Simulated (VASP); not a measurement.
All values below come from AM05 GGA, VASP's PBE PAW potentials (set 64) (plane waves; VASP).

Input for VASP

**INCAR**
```
# general
SYSTEM  =  K2S
PREC    =  Accurate
ENCUT   =  520
LREAL   =  .FALSE.
LASPH   =  .TRUE.

# electronic loop
EDIFF   =  1E-7
NELM    =  100
ALGO    =  Normal

# smearing
ISMEAR  =  0
SIGMA   =  0.05

# functional
GGA     =  AM

# ions
ISIF    =  2

# output
LWAVE   =  .FALSE.
LCHARG  =  .FALSE.
```

**KPOINTS**
```
K-points
0
G
  5 5 5
```

### POSCAR
```
K2S
5.1326990
  0.0000000000   0.7071068326   0.7071068326
  0.7071068326   0.0000000000   0.7071068326
  0.7071068326   0.7071068326   0.0000000000
K S
2 1
Cart
  0.3535534163   0.3535534163   0.3535534163
  1.0606602490   1.0606602490   1.0606602490
  0.0000000000   0.0000000000   0.0000000000
```

POTCAR, in this order: K_sv S (PBE.64 set). Program: vasp_std.

What VASP printed:

OUTCAR:
```
 ion  position               nearest neighbor table
   1  0.250  0.250  0.250-   3 3.14   3 3.14   3 3.14   3 3.14   2 3.63   2 3.63   2 3.63   2 3.63
                             2 3.63   2 3.63
   2  0.750  0.750  0.750-   3 3.14   3 3.14   3 3.14   3 3.14   1 3.63   1 3.63   1 3.63   1 3.63
                             1 3.63   1 3.63
   3  0.000  0.000  0.000-   2 3.14   2 3.14   2 3.14   1 3.14   2 3.14   1 3.14   1 3.14   1 3.14
  LATTYP: Found a face centered cubic cell.
 ALAT       =     7.2587330656
 Subroutine PRICEL returns:
 Original cell was already a primitive cell.
 Subroutine GETGRP returns: Found 48 space group operations
The static configuration has the point symmetry O_h .
The dynamic configuration has the point symmetry O_h .
 Subroutine INISYM returns: Found 48 space group operations
 Subroutine IBZKPT returns following result:
 Found     10 irreducible k-points:

 Following reciprocal coordinates:
            Coordinates               Weight
  0.000000  0.000000  0.000000      1.000000
  0.200000  0.000000  0.000000      8.000000
  0.400000  0.000000  0.000000      8.000000
  0.200000  0.200000  0.000000      6.000000
  0.400000  0.200000  0.000000     24.000000
 -0.400000  0.200000  0.000000     24.000000
...
```

OSZICAR:
```
       N       E                     dE             d eps       ncg     rms          rms(c)
DAV:   1     0.157180622399E+03    0.15718E+03   -0.11335E+04   320   0.130E+03
DAV:   2     0.236237673476E+01   -0.15482E+03   -0.15227E+03   368   0.346E+02
DAV:   3    -0.102819052860E+02   -0.12644E+02   -0.12624E+02   616   0.741E+01
DAV:   4    -0.106116446732E+02   -0.32974E+00   -0.32971E+00   440   0.106E+01
DAV:   5    -0.106211208255E+02   -0.94762E-02   -0.94761E-02   528   0.131E+00    0.555E+00
DAV:   6    -0.933536952573E+01    0.12858E+01   -0.38699E+00   352   0.894E+00    0.501E+00
DAV:   7    -0.926925419717E+01    0.66115E-01   -0.10752E+00   400   0.407E+00    0.379E+00
DAV:   8    -0.930245253975E+01   -0.33198E-01   -0.27982E-01   368   0.249E+00    0.750E-01
DAV:   9    -0.929416982843E+01    0.82827E-02   -0.83890E-02   424   0.105E+00    0.425E-01
DAV:  10    -0.930137506542E+01   -0.72052E-02   -0.11987E-02   320   0.502E-01    0.901E-02
DAV:  11    -0.930192661186E+01   -0.55155E-03   -0.16497E-03   464   0.154E-01    0.609E-02
DAV:  12    -0.930237250888E+01   -0.44590E-03   -0.14252E-03   320   0.135E-01    0.411E-02
DAV:  13    -0.930237339572E+01   -0.88684E-06   -0.49007E-05   480   0.268E-02    0.946E-03
DAV:  14    -0.930237561408E+01   -0.22184E-05   -0.10687E-05   368   0.130E-02    0.469E-03
DAV:  15    -0.930237655726E+01   -0.94318E-06   -0.12287E-06   312   0.606E-03    0.339E-03
DAV:  16    -0.930237686032E+01   -0.30306E-06   -0.57643E-07   288   0.341E-03    0.903E-04
DAV:  17    -0.930237687953E+01   -0.19206E-07   -0.29056E-08   368   0.929E-04
   1 F= -.93023769E+01 E0= -.93023769E+01  d E =-.886378E-19
```

### OUTCAR
```
------------------------ aborting loop because EDIFF is reached ----------------------------------------
  FORCE on cell =-STRESS in cart. coord.  units (eV):
  Direction    XX          YY          ZZ          XY          YZ          ZX
  --------------------------------------------------------------------------------------
  Total        0.8103070      0.8103070      0.8103070      0.0000000      0.0000000      0.0000000
  in kB       13.5780587     13.5780587     13.5780587      0.0000000      0.0000000      0.0000000
  external PRESSURE =      13.5780587 kB  Pullay stress =       0.0000000 kB
  volume of cell :       95.61
      direct lattice vectors                 reciprocal lattice vectors
     0.000000000  3.629366533  3.629366533    -0.137765088  0.137765088  0.137765088
     3.629366533  0.000000000  3.629366533     0.137765088 -0.137765088  0.137765088
     3.629366533  3.629366533  0.000000000     0.137765088  0.137765088 -0.137765088
  FREE ENERGIE OF THE ION-ELECTRON SYSTEM (eV)
  ---------------------------------------------------
  free  energy   TOTEN  =        -9.3023768795 eV

  energy  without entropy=       -9.3023768795  energy(sigma->0) =       -9.30237688
```
(Selected blocks of OUTCAR.)

### OUTCAR
```
 val. band max:       -0.1266328458   @ k =  -0.4000   0.4000   0.0000

 cond. band min:       2.5142492329   @ k =   0.0000   0.0000   0.0000


 Fermi energy:         0.1820401346

 k-point     1 :       0.0000    0.0000    0.0000
  band No.  band energies     occupation
      1     -29.0797      2.00000
      2     -28.9733      2.00000
      3     -12.8008      2.00000
      4     -12.8008      2.00000
      5     -12.8008      2.00000
      6     -12.5190      2.00000
      7     -12.5190      2.00000
      8     -12.5190      2.00000
      9      -9.7247      2.00000
     10      -0.3710      2.00000
     11      -0.3710      2.00000
     12      -0.3710      2.00000
     13       2.5142      0.00000
     14       5.3386      0.00000
     15       5.3386      0.00000
     16       7.6141      0.00000

 k-point     2 :       0.2000    0.0000    0.0000
  band No.  band energies     occupation
      1     -29.0691      2.00000
      2     -28.9830      2.00000
      3     -12.7938      2.00000
      4     -12.7777      2.00000
      5     -12.7777      2.00000
      6     -12.5950      2.00000
      7     -12.5496      2.00000
      8     -12.5496      2.00000
      9      -9.6293      2.00000
     10      -0.5800      2.00000
     11      -0.3159      2.00000
     12      -0.3159      2.00000
     13       3.2801      0.00000
     14       5.4375      0.00000
     15       5.4375      0.00000
     16       6.8552      0.00000

 k-point     3 :       0.4000    0.0000    0.0000
  band No.  band energies     occupation
      1     -29.0417      2.00000
      2     -29.0089      2.00000
      3     -12.8029      2.00000
      4     -12.7137      2.00000
      5     -12.7137      2.00000
      6     -12.6864      2.00000
      7     -12.6257      2.00000
      8     -12.6257      2.00000
      9      -9.4892      2.00000
     10      -0.7399      2.00000
     11      -0.2252      2.00000
     12      -0.2252      2.00000
     13       4.4645      0.00000
...
```

The compound is K2S in the antifluorite structure. This cell is one point of a volume scan, at 0.94 of the reference volume.
